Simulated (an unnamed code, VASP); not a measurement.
## Te2Pt: VASP beside the unnamed code

Wanted: the spread between two codes on one cell, functional and k mesh. The cell is taken from a series of runs on this material, whose earlier steps may have relaxed, scaled, displaced or heated it; both programs get it as it stands.

Calculated with the unnamed code; plane waves, with VASP 6.6.1 beside it; LDA.

## 1. The structure

The cell holds 3 atoms: 1 Pt and 2 Te. Cell: a = 4.134 Å, b = 3.988 Å, c = 30.424 Å, α = 90.0°, β = 90.0°, γ = 121.2°. Vacuum lies along c.

## 2. VASP: zone-centre phonons, LDA, pair 1

Second derivatives magnify differences that forces hide, and they need a tight electronic threshold.

Lines of VASP's logs that name or quote its potential files are left out.

Contents of INCAR:

```
SYSTEM = Te2Pt
PREC = Accurate
ENCUT = 500
EDIFF = 1E-08
NELM = 120
ISMEAR = 0
SIGMA = 0.01
LREAL = .FALSE.
ALGO = Normal
GGA = PW92
NBANDS = 17
LASPH = .TRUE.
LORBIT = 11
LWAVE = .FALSE.
LCHARG = .FALSE.
ISIF = 2
IBRION = 8
GGA_COMPAT = .FALSE.
EFERMI = MIDGAP
NELMDL = -8
KPAR = 2
```

Contents of POSCAR:

```
Te2Pt
1.0
    4.1343741479      0.0000000000      0.0000000000
   -2.0671870739      3.4099743245      0.0000000000
    0.0000000000      0.0000000000     30.4240000000
Pt Te
1 2
Direct
    0.0000000000      0.0000000000      0.3286878780
    0.3378732392      0.6757464783      0.3721740385
    0.6621267608      0.3242535217      0.2852017175
```

Contents of KPOINTS:

```
Automatic mesh
0
Gamma
9 9 1
0 0 0
```

Potentials, in the order of the species: Pt and Te (LDA family, release 64).

Launch:

```
$ mpirun -np 2 vasp_std
```

Numbers of over 12 decimals in the logs are rounded to 6 here.

The log of the run:

```text
[banner, memory and clock lines left out]
running    2 mpi-ranks, on    1 nodes
 distrk:  each k-point on    1 cores,    2 groups
 distr:  one band on    1 cores,    1 groups

 POSCAR found type information on POSCAR PtTe
 POSCAR found :  2 types and       3 ions
|                                                                             |
|               ----> ADVICE to this user running VASP <----                  |
|                                                                             |
|     You enforced a specific xc type in the INCAR file but a different       |
|     [... a line on the potential file left out ...]
|     I HOPE YOU KNOW WHAT YOU ARE DOING!                                     |
|                                                                             |

 LDA part: xc-table for (Slater(with rela. corr.)+PW92), standard interpolation
 POSCAR, INCAR and KPOINTS ok, starting setup
 FFT: planning ... GRIDC
 FFT: planning ... GRID_SOFT
 FFT: planning ... GRID
 WAVECAR not read
 entering main loop
       N       E                     dE             d eps       ncg     rms          rms(c)
DAV:   1     0.162293737613E+03    0.16229E+03   -0.62643E+03   850   0.855E+02
DAV:   2     0.350855301361E+01   -0.15879E+03   -0.14888E+03  1398   0.143E+02
DAV:   3    -0.160669506185E+02   -0.19576E+02   -0.19397E+02  1088   0.638E+01
DAV:   4    -0.164522226581E+02   -0.38527E+00   -0.38487E+00  1236   0.107E+01
DAV:   5    -0.164576346980E+02   -0.54120E-02   -0.54118E-02  1367   0.126E+00
DAV:   6    -0.164577249832E+02   -0.90285E-04   -0.90283E-04  1304   0.109E-01
DAV:   7    -0.164577282679E+02   -0.32847E-05   -0.32847E-05  1385   0.188E-02
DAV:   8    -0.164577283758E+02   -0.10787E-06   -0.10783E-06  1296   0.234E-03    0.122E+01
DAV:   9    -0.160574455167E+02    0.40028E+00   -0.26930E+00   891   0.139E+01    0.760E+00
DAV:  10    -0.159690136812E+02    0.88432E-01   -0.10759E+00   976   0.947E+00    0.300E+00
DAV:  11    -0.158897476090E+02    0.79266E-01   -0.16506E-01  1088   0.384E+00    0.699E-01
DAV:  12    -0.158869190184E+02    0.28286E-02   -0.41720E-02  1084   0.147E+00    0.284E-01
DAV:  13    -0.158869342961E+02   -0.15278E-04   -0.17699E-03  1123   0.302E-01    0.253E-01
DAV:  14    -0.158870332799E+02   -0.98984E-04   -0.84847E-05  1091   0.596E-02    0.103E-01
[...]
DAV:  25    -0.158872255537E+02   -0.53244E-06   -0.16557E-08   906   0.696E-04    0.486E-04
DAV:  26    -0.158872256723E+02   -0.11857E-06   -0.16243E-09   950   0.386E-04    0.368E-04
DAV:  27    -0.158872258505E+02   -0.17826E-06   -0.11842E-09   857   0.182E-04    0.404E-05
DAV:  28    -0.158872259913E+02   -0.14075E-06   -0.55811E-10   904   0.110E-04    0.309E-04
DAV:  29    -0.158872260340E+02   -0.42674E-07   -0.23236E-11   899   0.567E-05    0.153E-04
DAV:  30    -0.158872260610E+02   -0.26994E-07    0.30911E-10   860   0.277E-05    0.241E-05
DAV:  31    -0.158872260761E+02   -0.15161E-07    0.32849E-10   777   0.302E-05    0.215E-05
DAV:  32    -0.158872260824E+02   -0.62523E-08    0.36389E-10   860   0.122E-05
   1 F= -.15887226E+02 E0= -.15887226E+02  d E =0.000000E+00
 Linear response reoptimize wavefunctions to high precision
DAV:   1    -0.158872260844E+02   -0.20193E-08    0.37794E-10   789   0.706E-06
DAV:   2    -0.158872260844E+02   -0.36380E-11    0.36892E-10   877   0.205E-06
 Linear response DOF=           6
 Linear response progress:
  Degree of freedom:   1/  6
       N       E                     dE             d eps       ncg     rms          rms(c)
RMM:   1    -0.257003097995E+00   -0.25700E+00   -0.25337E-01  1539   0.329E+00
RMM:   2    -0.252010444125E+00    0.49927E-02   -0.66602E-03  1287   0.484E-01    0.183E-01
RMM:   3    -0.251947895655E+00    0.62548E-04   -0.30565E-04  1302   0.112E-01    0.112E-01
RMM:   4    -0.252383002799E+00   -0.43511E-03   -0.49461E-04  1347   0.121E-01    0.180E-02
RMM:   5    -0.252332999568E+00    0.50003E-04   -0.28804E-05  1367   0.335E-02    0.813E-03
RMM:   6    -0.252325633110E+00    0.73665E-05   -0.63857E-06  1410   0.135E-02    0.215E-03
RMM:   7    -0.252316994710E+00    0.86384E-05   -0.72047E-07  1464   0.465E-03    0.157E-03
RMM:   8    -0.252311129163E+00    0.58655E-05   -0.55447E-08  1452   0.132E-03    0.646E-04
RMM:   9    -0.252306839156E+00    0.42900E-05   -0.33539E-08  1474   0.979E-04    0.254E-04
RMM:  10    -0.252307686320E+00   -0.84716E-06   -0.13235E-08  1470   0.516E-04    0.423E-05
RMM:  11    -0.252308138580E+00   -0.45226E-06   -0.14204E-08  1538   0.132E-04    0.117E-05
RMM:  12    -0.252308201158E+00   -0.62579E-07    0.62396E-09  1512   0.297E-05    0.632E-06
RMM:  13    -0.252308205681E+00   -0.45228E-08   -0.68563E-09  1555   0.140E-05    0.434E-06
 first order change of Fermi-energy   0.14263E-02
 force on displaced ion       1 direction 1 : -11.362   0.000   0.000
 Linear response progress:
  Degree of freedom:   2/  6
       N       E                     dE             d eps       ncg     rms          rms(c)
RMM:   1    -0.256842159473E+00   -0.25684E+00   -0.25597E-01  1549   0.330E+00
RMM:   2    -0.251792566136E+00    0.50496E-02   -0.68461E-03  1290   0.493E-01    0.184E-01
RMM:   3    -0.251738648610E+00    0.53918E-04   -0.32662E-04  1319   0.116E-01    0.111E-01
RMM:   4    -0.252209442176E+00   -0.47079E-03   -0.54079E-04  1355   0.127E-01    0.185E-02
[...]
first order change of Fermi-energy   0.48533E-02
 force on displaced ion       1 direction 2 :  -0.000 -12.602  -0.815
 Linear response progress:
  Degree of freedom:   3/  6
       N       E                     dE             d eps       ncg     rms          rms(c)
RMM:   1    -0.287545302963E+00   -0.28755E+00   -0.25442E-01  1582   0.331E+00
RMM:   2    -0.282556596925E+00    0.49887E-02   -0.67395E-03  1312   0.514E-01    0.192E-01
RMM:   3    -0.282408514552E+00    0.14808E-03   -0.44458E-04  1318   0.135E-01    0.108E-01
RMM:   4    -0.282793537092E+00   -0.38502E-03   -0.64946E-04  1431   0.135E-01    0.242E-02
RMM:   5    -0.282818648800E+00   -0.25112E-04   -0.20218E-05  1483   0.284E-02    0.153E-02
RMM:   6    -0.282808743986E+00    0.99048E-05   -0.12652E-05  1455   0.186E-02    0.383E-03
RMM:   7    -0.282795746438E+00    0.12998E-04   -0.69862E-07  1495   0.452E-03    0.158E-03
RMM:   8    -0.282783858491E+00    0.11888E-04   -0.12151E-07  1504   0.170E-03    0.374E-04
RMM:   9    -0.282782260413E+00    0.15981E-05   -0.13661E-08  1529   0.429E-04    0.237E-04
RMM:  10    -0.282782709657E+00   -0.44924E-06   -0.21071E-08  1514   0.292E-04    0.786E-05
RMM:  11    -0.282782424251E+00    0.28541E-06   -0.24906E-08  1544   0.131E-04    0.700E-05
RMM:  12    -0.282782315326E+00    0.10892E-06   -0.83096E-08  1516   0.856E-05    0.434E-05
RMM:  13    -0.282782391686E+00   -0.76360E-07   -0.24684E-08  1562   0.176E-04    0.174E-05
RMM:  14    -0.282782451779E+00   -0.60093E-07   -0.84392E-09  1571   0.471E-05    0.142E-05
RMM:  15    -0.282782418617E+00    0.33161E-07    0.62806E-09  1614   0.467E-05    0.872E-06
RMM:  16    -0.282782392593E+00    0.26025E-07    0.15613E-08  1628   0.350E-05    0.710E-06
RMM:  17    -0.282782419659E+00   -0.27066E-07    0.88123E-10  1672   0.381E-05    0.294E-06
RMM:  18    -0.282782424480E+00   -0.48212E-08    0.12425E-08  1513   0.186E-05    0.221E-06
 first order change of Fermi-energy  -0.36170E-03
 force on displaced ion       1 direction 3 :  -0.000  -0.816 -13.024
 Linear response progress:
  Degree of freedom:   4/  6
       N       E                     dE             d eps       ncg     rms          rms(c)
RMM:   1    -0.441267381146E-01   -0.44127E-01    0.37114E-02  3473   0.109E+00
RMM:   2    -0.435504135103E-01    0.57632E-03   -0.20525E-03  2325   0.241E-01    0.901E-02
RMM:   3    -0.434853396338E-01    0.65074E-04   -0.15439E-04  2334   0.640E-02    0.584E-02
RMM:   4    -0.434098148745E-01    0.75525E-04   -0.34100E-05  2393   0.300E-02    0.102E-02
RMM:   5    -0.433982071617E-01    0.11608E-04   -0.33662E-06  2465   0.734E-03    0.451E-03
RMM:   6    -0.433925906101E-01    0.56166E-05   -0.61049E-07  2474   0.246E-03    0.153E-03
RMM:   7    -0.433919656197E-01    0.62499E-06   -0.37014E-08  2506   0.852E-04    0.714E-04
RMM:   8    -0.433918174703E-01    0.14815E-06    0.98956E-09  2513   0.426E-04    0.288E-04
RMM:   9    -0.433917307857E-01    0.86685E-07    0.68625E-08  2527   0.142E-04    0.458E-05
RMM:  10    -0.433917214932E-01    0.92925E-08    0.29260E-09  2544   0.597E-05    0.128E-05
 first order change of Fermi-energy  -0.96691E-03
 force on displaced ion       2 direction 1 :  -6.605  -0.001   0.001
 Linear response progress:
  Degree of freedom:   5/  6
       N       E                     dE             d eps       ncg     rms          rms(c)
RMM:   1    -0.435011520235E-01   -0.43501E-01    0.34222E-02  2107   0.109E+00
RMM:   2    -0.428696807498E-01    0.63147E-03   -0.20671E-03  1402   0.239E-01    0.902E-02
RMM:   3    -0.427996957961E-01    0.69985E-04   -0.11926E-04  1420   0.635E-02    0.581E-02
RMM:   4    -0.427253088262E-01    0.74387E-04   -0.27079E-05  1455   0.296E-02    0.984E-03
RMM:   5    -0.427144719240E-01    0.10837E-04   -0.15324E-06  1510   0.742E-03    0.429E-03
RMM:   6    -0.427098620850E-01    0.46098E-05   -0.19394E-07  1506   0.258E-03    0.177E-03
RMM:   7    -0.427087765536E-01    0.10855E-05   -0.39013E-08  1523   0.914E-04    0.847E-04
RMM:   8    -0.427086132049E-01    0.16335E-06   -0.78715E-09  1531   0.478E-04    0.249E-04
RMM:   9    -0.427085433513E-01    0.69854E-07    0.59590E-09  1548   0.166E-04    0.703E-05
RMM:  10    -0.427085269768E-01    0.16374E-07    0.16518E-09  1538   0.646E-05    0.278E-05
RMM:  11    -0.427085311258E-01   -0.41490E-08   -0.20440E-08  1534   0.410E-05    0.598E-06
 first order change of Fermi-energy   0.98867E-01
 force on displaced ion       2 direction 2 :  -0.000  -7.402  -0.264
 Linear response progress:
  Degree of freedom:   6/  6
       N       E                     dE             d eps       ncg     rms          rms(c)
RMM:   1    -0.757938934178E-01   -0.75794E-01    0.28577E-02  1999   0.106E+00
RMM:   2    -0.747825620012E-01    0.10113E-02   -0.17420E-03  1397   0.231E-01    0.154E-01
RMM:   3    -0.746177052785E-01    0.16486E-03   -0.15147E-04  1443   0.644E-02    0.105E-01
RMM:   4    -0.744762723793E-01    0.14143E-03   -0.91848E-05  1525   0.435E-02    0.166E-02
RMM:   5    -0.744809393375E-01   -0.46670E-05   -0.44501E-06  1515   0.113E-02    0.114E-02
RMM:   6    -0.744932833322E-01   -0.12344E-04   -0.20157E-06  1506   0.752E-03    0.326E-03
RMM:   7    -0.744926665521E-01    0.61678E-06   -0.28315E-07  1520   0.314E-03    0.148E-03
RMM:   8    -0.744938167370E-01   -0.11502E-05   -0.97074E-08  1517   0.124E-03    0.127E-03
RMM:   9    -0.744953205568E-01   -0.15038E-05   -0.48773E-08  1518   0.838E-04    0.485E-04
RMM:  10    -0.744967400817E-01   -0.14195E-05   -0.15829E-08  1513   0.364E-04    0.343E-04
RMM:  11    -0.744986137162E-01   -0.18736E-05   -0.46994E-08  1525   0.368E-04    0.125E-04
RMM:  12    -0.745003529343E-01   -0.17392E-05   -0.12426E-07  1593   0.414E-04    0.249E-04
RMM:  13    -0.745010101314E-01   -0.65720E-06   -0.61973E-08  1618   0.240E-04    0.790E-05
RMM:  14    -0.745011759307E-01   -0.16580E-06   -0.62268E-08  1588   0.623E-05    0.431E-05
RMM:  15    -0.745012203215E-01   -0.44391E-07   -0.17545E-08  1673   0.112E-04    0.448E-05
RMM:  16    -0.745012322542E-01   -0.11933E-07   -0.92095E-08  1636   0.480E-05    0.459E-05
RMM:  17    -0.745012755562E-01   -0.43302E-07   -0.28291E-08  1664   0.435E-05    0.712E-06
RMM:  18    -0.745012864653E-01   -0.10909E-07   -0.68718E-09  1609   0.235E-05    0.128E-05
RMM:  19    -0.745012927220E-01   -0.62566E-08    0.10943E-08  1483   0.153E-05    0.648E-06
 first order change of Fermi-energy   0.31622E+00
 force on displaced ion       2 direction 3 :  -0.000  -0.263  -8.958
 Linear response finished
```

From OUTCAR (step 2):

```text
ion  position               nearest neighbor table
   1  0.000  0.000  0.329-   3 2.66   2 2.66   3 2.69   2 2.69   3 2.69   2 2.69
   2  0.338  0.676  0.372-   1 2.66   1 2.69   1 2.69   3 3.45   3 3.57   3 3.57
   3  0.662  0.324  0.285-   1 2.66   1 2.69   1 2.69   2 3.45   2 3.57   2 3.57

  LATTYP: Found a base centered orthorhombic cell.
 ALAT       =     4.1343741479
 B/A-ratio  =     1.6495721976
 C/A-ratio  =     7.3587921440

 Subroutine GETGRP returns: Found  4 space group operations
 (whereof  2 operations were pure point group operations)

The static configuration has the point symmetry C_1h.
 The point group associated with its full space group is C_2h.

 Found     25 irreducible k-points:

   k-points           NKPTS =     25   k-points in BZ     NKDIM =     25   number of bands    NBANDS=     17

   dimension x,y,z NGX =    30 NGY =   30 NGZ =  224
   dimension x,y,z NGXF=    60 NGYF=   60 NGZF=  448

   ENCUT  =  500.0 eV  36.75 Ry    6.06 a.u.   7.54  7.27 55.47*2*pi/ulx,y,z

   NELECT =      22.0000    total number of electrons

 k-points in reciprocal lattice and weights: Automatic mesh
   0.00000000  0.00000000  0.00000000       0.012
   0.11111111 -0.00000000  0.00000000       0.049
   0.22222222  0.00000000  0.00000000       0.049
   0.33333333  0.00000000  0.00000000       0.049
   0.44444444  0.00000000  0.00000000       0.049
   0.00000000  0.11111111  0.00000000       0.025
   0.11111111  0.11111111  0.00000000       0.049
   0.22222222  0.11111111  0.00000000       0.049
   0.33333333  0.11111111  0.00000000       0.049
[...]
0.00000000  0.44444444  0.00000000       0.025
   0.11111111  0.44444444  0.00000000       0.025

 average (electrostatic) potential at core
       1 -77.3104       2 -98.1012       3 -98.1012

  Total       -2.8858656     -0.7185119      0.0476685     -0.0000000      0.0020228      0.0000000
  in kB      -10.7797697     -2.6839064      0.1780593     -0.0000000      0.0075558      0.0000000
  external PRESSURE =      -4.4285389 kB  Pullay stress =       0.0000000 kB

  energy-cutoff  :      500.00
  volume of cell :      428.92
      direct lattice vectors                 reciprocal lattice vectors
     4.134374148  0.000000000  0.000000000     0.241874577  0.146628670  0.000000000
    -2.067187074  3.409974324  0.000000000     0.000000000  0.293257340  0.000000000
     0.000000000  0.000000000 30.424000000     0.000000000  0.000000000  0.032868788

 POSITION                                       TOTAL-FORCE (eV/Angst)
 -----------------------------------------------------------------------------------
      0.00000      0.00000     10.00000         0.000000      0.000000      0.000000
      0.00000      2.30428     11.32302         0.000000      0.001219      0.023555
      2.06719      1.10570      8.67698        -0.000000     -0.001219     -0.023555
 -----------------------------------------------------------------------------------
    total drift:                                0.000000      0.000001     -0.000007

 Eigenvectors and eigenvalues of the dynamical matrix
 ----------------------------------------------------

   1 f  =    5.494229 THz    34.521256 2PiTHz  183.267738 cm-1    22.722293 meV
             X         Y         Z           dx          dy          dz
      0.000000  0.000000 10.000000    -0.000000   -0.460621   -0.595456
      0.000000  2.304278 11.323023     0.000000    0.284766    0.368156
      2.067187  1.105696  8.676977     0.000000    0.284766    0.368156

   2 f  =    5.143672 THz    32.318642 2PiTHz  171.574415 cm-1    21.272507 meV
             X         Y         Z           dx          dy          dz
      0.000000  0.000000 10.000000    -0.000000   -0.595536    0.460616
      0.000000  2.304278 11.323023     0.000000    0.368091   -0.284770
      2.067187  1.105696  8.676977     0.000000    0.368091   -0.284770

   3 f  =    5.011151 THz    31.485987 2PiTHz  167.153989 cm-1    20.724444 meV
             X         Y         Z           dx          dy          dz
      0.000000  0.000000 10.000000    -0.752911    0.000000   -0.000000
      0.000000  2.304278 11.323023     0.465363   -0.000000    0.000000
      2.067187  1.105696  8.676977     0.465363   -0.000000    0.000000

   4 f  =    4.674335 THz    29.369710 2PiTHz  155.919018 cm-1    19.331486 meV
             X         Y         Z           dx          dy          dz
      0.000000  0.000000 10.000000    -0.000000    0.000000    0.000000
      0.000000  2.304278 11.323023    -0.000000   -0.028813   -0.706520
      2.067187  1.105696  8.676977     0.000000    0.028813    0.706520

   5 f  =    4.034714 THz    25.350855 2PiTHz  134.583567 cm-1    16.686228 meV
             X         Y         Z           dx          dy          dz
      0.000000  0.000000 10.000000    -0.000000    0.000000    0.000000
      0.000000  2.304278 11.323023     0.000000    0.706520   -0.028813
      2.067187  1.105696  8.676977    -0.000000   -0.706520    0.028813

   6 f  =    3.797873 THz    23.862739 2PiTHz  126.683401 cm-1    15.706733 meV
             X         Y         Z           dx          dy          dz
      0.000000  0.000000 10.000000     0.000000   -0.000000    0.000000
      0.000000  2.304278 11.323023    -0.707107    0.000000   -0.000000
      2.067187  1.105696  8.676977     0.707107   -0.000000    0.000000

   7 f/i=    0.000154 THz     0.000968 2PiTHz    0.005137 cm-1     0.000637 meV
             X         Y         Z           dx          dy          dz
      0.000000  0.000000 10.000000     0.000000   -0.007179    0.658189
      0.000000  2.304278 11.323023     0.000000   -0.005823    0.532291
      2.067187  1.105696  8.676977     0.000000   -0.005823    0.532291

   8 f/i=    0.000483 THz     0.003036 2PiTHz    0.016120 cm-1     0.001999 meV
             X         Y         Z           dx          dy          dz
      0.000000  0.000000 10.000000     0.000000    0.658114    0.007232
      0.000000  2.304278 11.323023     0.000000    0.532338    0.005791
      2.067187  1.105696  8.676977     0.000000    0.532338    0.005791

   9 f/i=    0.000587 THz     0.003685 2PiTHz    0.019564 cm-1     0.002426 meV
             X         Y         Z           dx          dy          dz
      0.000000  0.000000 10.000000     0.658123   -0.000000   -0.000000
      0.000000  2.304278 11.323023     0.532388   -0.000000   -0.000000
      2.067187  1.105696  8.676977     0.532388   -0.000000   -0.000000

 ELASTIC MODULI CONTR FROM IONIC RELAXATION (kBar)
 Direction    XX          YY          ZZ          XY          YZ          ZX
 --------------------------------------------------------------------------------
 XX        -104.0649    -68.7343   -114.0585     -0.0000     42.3133      0.0000
 YY         -68.7343   -136.2901   -121.8500     -0.0000    -65.8082     -0.0000
 ZZ        -114.0585   -121.8500   -148.8165     -0.0000     -1.6041     -0.0000
 XY          -0.0000     -0.0000     -0.0000    -22.2514     -0.0000     43.4167
 YZ          42.3133    -65.8082     -1.6041     -0.0000   -113.9154     -0.0000
 ZX           0.0000     -0.0000     -0.0000     43.4167     -0.0000    -84.7142
 --------------------------------------------------------------------------------
```

(Part 1 of 2 ends here.)

[Lines on the potential files, build, host, timing and source positions are cut from VASP's logs without a mark.]

[Logs are printed without paths, hosts, clocks, repeated set-up lines and the standing remarks that a program may print on its own settings, such as how far it seeks lower states.]

[Hosts, paths, dates, database ids (printed as entryN), source tags and the programs' standing remarks are cut or masked in the printed files.]

[VASP runs that did not converge can be left out without a line of their own.]
